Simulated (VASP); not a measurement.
A cell of CdS (zinc blende) near equilibrium:

```
CELL_PARAMETERS angstrom
      0.00000     2.96052     2.96052
      2.96052     0.00000     2.96052
      2.96052     2.96052     0.00000
ATOMIC_POSITIONS crystal
  Cd 0.00000 0.00000 0.00000
  S  0.25000 0.25000 0.25000
```

All values below come from PBE GGA, VASP's PBE PAW potentials (set 64) (plane waves; VASP).

```csv
run,ΔE (meV/atom),σxx,σyy,σzz,"largest shear component, with its sign (GPa)",gap (eV)
as it is,0.0,0.42,0.42,0.42,0.00,1.05
after one change,0.2,0.41,0.41,0.41,-0.25,1.03
```
Stress is in GPa, positive when the cell is compressed; gaps are those on the k-mesh, and 0.00 means metallic.

Q: Which change was made?
A. biaxial strain of -4.0 % in the yz plane
B. uniaxial strain of -1.5 % along z
C. shear strain γ_xz = -3.0 % with the ions relaxed
D. shear strain γ_xy = +1.0 % with the ions relaxed

A: D, shear strain γ_xy = +1.0 % with the ions relaxed

The compound is CdS in the zinc blende structure, a metastable form; wurtzite is the usual one.
